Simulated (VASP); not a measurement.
Data:

```yaml
crystal:
  lattice:
    - [0.00000, 2.06688, 2.07727]
    - [2.06688, 0.00000, 2.07727]
    - [2.06688, 2.06688, 0.00000]
  atoms:
    - { symbol: Au, position: [0.00000, 0.00000, 0.00000] }
```

Method: PBE GGA, VASP's PBE PAW potentials (set 64) (plane waves; VASP). Numerical set-up: 480 eV cut-off, 14×14×14 Γ-centred mesh, first-order Methfessel-Paxton smearing of 0.10 eV, potentials Au.

Question: Give the stress tensor in GPa (positive for a compressed cell).

Answer: 
```
1.52  0.00  0.00
0.00  1.52  0.00
0.00  0.00  1.32
```
The pressure is its mean diagonal, 1.46 GPa.

The compound is Au in the fcc structure. This cell was strained or had an atom moved on purpose.
